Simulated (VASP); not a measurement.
These are PBEsol GGA, VASP's PBE PAW potentials (set 64) (plane waves; VASP) values and carry that method's errors.

The input files of a VASP run:

**POSCAR**
```
GaN
1
    3.1163375935     0.0000000000     0.0000000000
    0.0000000000     3.1799363199     0.0000000000
    0.0000000000     0.0000000000     4.5315439999
Ga N
2 2
Direct
  0.0000000000   0.0000000000   0.0000000000
  0.5000000000   0.5000000000   0.5000000000
  0.5000000000   0.0000000000   0.2500000000
  0.0000000000   0.5000000000   0.7500000000
```

**INCAR**
```
ALGO  =  Normal
EDIFF  =  1E-6
EDIFFG  =  -0.01
ENCUT  =  620
GGA  =  PS
IBRION  =  2
ISIF  =  3
ISMEAR  =  0
LASPH  =  .True.
LATTICE_CONSTRAINTS  =  .FALSE. .FALSE. .TRUE.
LCHARG  =  .False.
LMAXMIX  =  4
LREAL  =  .False.
LWAVE  =  .False.
NELM  =  100
NSW  =  30
PREC  =  Accurate
SIGMA  =  0.05
SYSTEM  =  GaN
```

File KPOINTS:
```
Regular mesh
0
Gamma
 7 7 5
```

POTCAR, in this order: Ga_d N (PBE.64 set). Program: vasp_std.

What VASP printed:

OUTCAR:
```
 ion  position               nearest neighbor table
   1  0.000  0.000  0.000-   3 1.93   3 1.93   4 1.95   4 1.95
   2  0.500  0.500  0.500-   4 1.93   4 1.93   3 1.95   3 1.95
   3  0.500  0.000  0.250-   1 1.93   1 1.93   2 1.95   2 1.95
   4  0.000  0.500  0.750-   2 1.93   2 1.93   1 1.95   1 1.95
  LATTYP: Found a simple orthorhombic cell.
 ALAT       =     3.1163375935
 B/A-ratio  =     1.0204081633
 C/A-ratio  =     1.4541248706
 Subroutine PRICEL returns following result:
  LATTYP: Found a body centered orthorhombic cell.
 ALAT       =     3.1163375935
 B/A-ratio  =     1.0204081633
 C/A-ratio  =     1.4541248706
 Subroutine GETGRP returns: Found  4 space group operations
The static configuration has the point symmetry C_2v.
The dynamic configuration has the point symmetry C_2v.
 Subroutine INISYM returns: Found  4 space group operations
 Subroutine IBZKPT returns following result:
 Found     48 irreducible k-points:

 Following reciprocal coordinates:
            Coordinates               Weight
  0.000000  0.000000  0.000000      1.000000
  0.142857  0.000000  0.000000      2.000000
  0.285714  0.000000  0.000000      2.000000
  0.428571  0.000000  0.000000      2.000000
  0.000000  0.142857  0.000000      2.000000
  0.142857  0.142857  0.000000      4.000000
  0.285714  0.142857  0.000000      4.000000
  0.428571  0.142857  0.000000      4.000000
  0.000000  0.285714  0.000000      2.000000
  0.142857  0.285714  0.000000      4.000000
  0.285714  0.285714  0.000000      4.000000
  0.428571  0.285714  0.000000      4.000000
  0.000000  0.428571  0.000000      2.000000
  0.142857  0.428571  0.000000      4.000000
  0.285714  0.428571  0.000000      4.000000
  0.428571  0.428571  0.000000      4.000000
  0.000000  0.000000  0.200000      2.000000
  0.142857  0.000000  0.200000      4.000000
  0.285714  0.000000  0.200000      4.000000
  0.428571  0.000000  0.200000      4.000000
  0.000000  0.142857  0.200000      4.000000
  0.142857  0.142857  0.200000      8.000000
  0.285714  0.142857  0.200000      8.000000
  0.428571  0.142857  0.200000      8.000000
  0.000000  0.285714  0.200000      4.000000
  0.142857  0.285714  0.200000      8.000000
  0.285714  0.285714  0.200000      8.000000
  0.428571  0.285714  0.200000      8.000000
  0.000000  0.428571  0.200000      4.000000
  0.142857  0.428571  0.200000      8.000000
  0.285714  0.428571  0.200000      8.000000
  0.428571  0.428571  0.200000      8.000000
  0.000000  0.000000  0.400000      2.000000
  0.142857  0.000000  0.400000      4.000000
  0.285714  0.000000  0.400000      4.000000
  0.428571  0.000000  0.400000      4.000000
  0.000000  0.142857  0.400000      4.000000
  0.142857  0.142857  0.400000      8.000000
  0.285714  0.142857  0.400000      8.000000
  0.428571  0.142857  0.400000      8.000000
   k-points           NKPTS =     48   k-points in BZ     NKDIM =     48   number of bands    NBANDS=     22
   number of dos      NEDOS =    301   number of ions     NIONS =      4
   total plane-waves  NPLWV =  31360
   dimension x,y,z NGX =    28 NGY =   28 NGZ =   40
   dimension x,y,z NGXF=    56 NGYF=   56 NGZF=   80
   ions per type =               2   2
   PREC   = accura    normal or accurate (medium, high low for compatibility)
   ISTART =      0    job   : 0-new  1-cont  2-samecut
   ICHARG =      2    charge: 1-file 2-atom 10-const
   ISPIN  =      1    spin polarized calculation?
   LNONCOLLINEAR =      F non collinear calculations
   LSORBIT =      F    spin-orbit coupling
...
```

OSZICAR:
```
       N       E                     dE             d eps       ncg     rms          rms(c)
DAV:   1     0.270891695363E+03    0.27089E+03   -0.20695E+04  2380   0.334E+03
DAV:   2     0.533376911691E+01   -0.26556E+03   -0.25786E+03  2274   0.541E+02
DAV:   3    -0.284837887094E+02   -0.33818E+02   -0.33448E+02  2460   0.158E+02
DAV:   4    -0.298940242993E+02   -0.14102E+01   -0.14063E+01  2954   0.342E+01
DAV:   5    -0.299141346016E+02   -0.20110E-01   -0.20104E-01  2426   0.383E+00    0.103E+01
DAV:   6    -0.261987907027E+02    0.37153E+01   -0.13148E+01  3876   0.587E+01    0.307E+00
DAV:   7    -0.262770754945E+02   -0.78285E-01   -0.16059E+00  2142   0.112E+01    0.261E+00
DAV:   8    -0.262564173156E+02    0.20658E-01   -0.31774E-01  3788   0.872E+00    0.102E+00
DAV:   9    -0.262289053938E+02    0.27512E-01   -0.12969E-01  3678   0.632E+00    0.288E-01
DAV:  10    -0.262298000982E+02   -0.89470E-03   -0.68132E-03  2302   0.888E-01    0.125E-01
DAV:  11    -0.262297491227E+02    0.50976E-04   -0.70911E-04  3178   0.547E-01    0.193E-02
DAV:  12    -0.262297521202E+02   -0.29975E-05   -0.15723E-04  2634   0.998E-02    0.105E-02
DAV:  13    -0.262297515809E+02    0.53925E-06   -0.20481E-05  3026   0.998E-02    0.308E-03
DAV:  14    -0.262297516612E+02   -0.80222E-07   -0.17337E-06  1720   0.273E-02
   1 F= -.26229752E+02 E0= -.26229752E+02  d E =-.262298E+02
       N       E                     dE             d eps       ncg     rms          rms(c)
DAV:   1    -0.262287686101E+02    0.98297E-03   -0.12452E+00  2138   0.955E+00    0.301E-01
DAV:   2    -0.262327692252E+02   -0.40006E-02   -0.56410E-02  2678   0.270E+00    0.157E-01
DAV:   3    -0.262323754784E+02    0.39375E-03   -0.24930E-03  3006   0.595E-01    0.619E-02
DAV:   4    -0.262323040603E+02    0.71418E-04   -0.42974E-04  3348   0.233E-01    0.143E-02
DAV:   5    -0.262323051781E+02   -0.11178E-05   -0.59928E-05  2292   0.863E-02    0.100E-02
DAV:   6    -0.262323049358E+02    0.24225E-06   -0.15497E-06  1828   0.174E-02
   2 F= -.26232305E+02 E0= -.26232305E+02  d E =-.255327E-02
       N       E                     dE             d eps       ncg     rms          rms(c)
DAV:   1    -0.262323308405E+02   -0.25662E-04   -0.49928E-02  2138   0.188E+00    0.609E-02
DAV:   2    -0.262324865143E+02   -0.15567E-03   -0.22167E-03  2590   0.529E-01    0.312E-02
DAV:   3    -0.262324728798E+02    0.13634E-04   -0.10420E-04  3044   0.120E-01    0.130E-02
DAV:   4    -0.262324698829E+02    0.29969E-05   -0.17494E-05  3530   0.517E-02    0.251E-03
DAV:   5    -0.262324700179E+02   -0.13496E-06   -0.32909E-06  2216   0.239E-02
   3 F= -.26232470E+02 E0= -.26232470E+02  d E =-.271836E-02
```

File OUTCAR:
```
------------------------ aborting loop because EDIFF is reached ----------------------------------------
  FORCE on cell =-STRESS in cart. coord.  units (eV):
  Direction    XX          YY          ZZ          XY          YZ          ZX
  --------------------------------------------------------------------------------------
  Total        1.6212841     -0.1657461      0.0025009      0.0000000      0.0000000      0.0000000
  in kB       57.7430335     -5.9031489      0.0890695      0.0000000      0.0000000      0.0000000
  external PRESSURE =      17.3096513 kB  Pullay stress =       0.0000000 kB
  volume of cell :       44.99
      direct lattice vectors                 reciprocal lattice vectors
     3.116337593  0.000000000  0.000000000     0.320889496  0.000000000  0.000000000
     0.000000000  3.179936320  0.000000000     0.000000000  0.314471706  0.000000000
     0.000000000  0.000000000  4.539491397     0.000000000  0.000000000  0.220288996
  FREE ENERGIE OF THE ION-ELECTRON SYSTEM (eV)
  ---------------------------------------------------
  free  energy   TOTEN  =       -26.2324700179 eV

  energy  without entropy=      -26.2324700179  energy(sigma->0) =      -26.23247002

 reached required accuracy - stopping structural energy minimisation
```
(Selected blocks of OUTCAR.)

File CONTCAR:
```
GaN
   1.00000000000000
     3.1163375934999999    0.0000000000000000    0.0000000000000000
     0.0000000000000000    3.1799363198999999    0.0000000000000000
     0.0000000000000000    0.0000000000000000    4.5394913965522052
  Ga              N
     2     2
Direct
     0.0000000000000000    0.0000000000000000    0.9984506442238971
     0.5000000000000000    0.5000000000000000    0.4984506442238970
     0.5000000000000000    0.0000000000000000    0.2515493557761030
     0.0000000000000000    0.5000000000000000    0.7515493557761029
```

### OUTCAR
```
 val. band max:        5.4470493350   @ k =   0.0000   0.0000   0.0000

 cond. band min:       7.1265372467   @ k =   0.0000   0.0000   0.0000


 Fermi energy:         5.6918376931

 k-point     1 :       0.0000    0.0000    0.0000
  band No.  band energies     occupation
      1     -10.7417      2.00000
      2      -9.5519      2.00000
      3      -8.0958      2.00000
      4      -8.0774      2.00000
      5      -8.0690      2.00000
      6      -7.9893      2.00000
      7      -7.7595      2.00000
      8      -7.7474      2.00000
      9      -7.7391      2.00000
     10      -7.7369      2.00000
     11      -7.6615      2.00000
     12      -6.1335      2.00000
     13      -1.0560      2.00000
     14       2.5011      2.00000
     15       2.7986      2.00000
     16       5.2754      2.00000
     17       5.3028      2.00000
     18       5.4470      2.00000
     19       7.1265      0.00000
     20       8.6380      0.00000
     21      12.2393      0.00000
     22      15.4029      0.00000

 k-point     2 :       0.1429    0.0000    0.0000
  band No.  band energies     occupation
      1     -10.5788      2.00000
      2      -9.5522      2.00000
      3      -8.0679      2.00000
      4      -8.0601      2.00000
      5      -8.0231      2.00000
      6      -7.9687      2.00000
      7      -7.7950      2.00000
      8      -7.7650      2.00000
      9      -7.7461      2.00000
     10      -7.7336      2.00000
     11      -7.6779      2.00000
     12      -6.0041      2.00000
     13      -0.9127      2.00000
     14       1.8971      2.00000
     15       2.6960      2.00000
     16       4.1190      2.00000
     17       4.9437      2.00000
     18       5.2471      2.00000
     19       8.1909      0.00000
     20       9.3369      0.00000
     21      12.8912      0.00000
     22      15.0608      0.00000

 k-point     3 :       0.2857    0.0000    0.0000
  band No.  band energies     occupation
      1     -10.1884      2.00000
...
```

The compound is GaN in the zinc blende structure, a metastable form; wurtzite is the usual one. This cell is a film held at an in-plane strain of -2 % and +0 %. Symmetry was kept, so distortions that lower it aren't found.
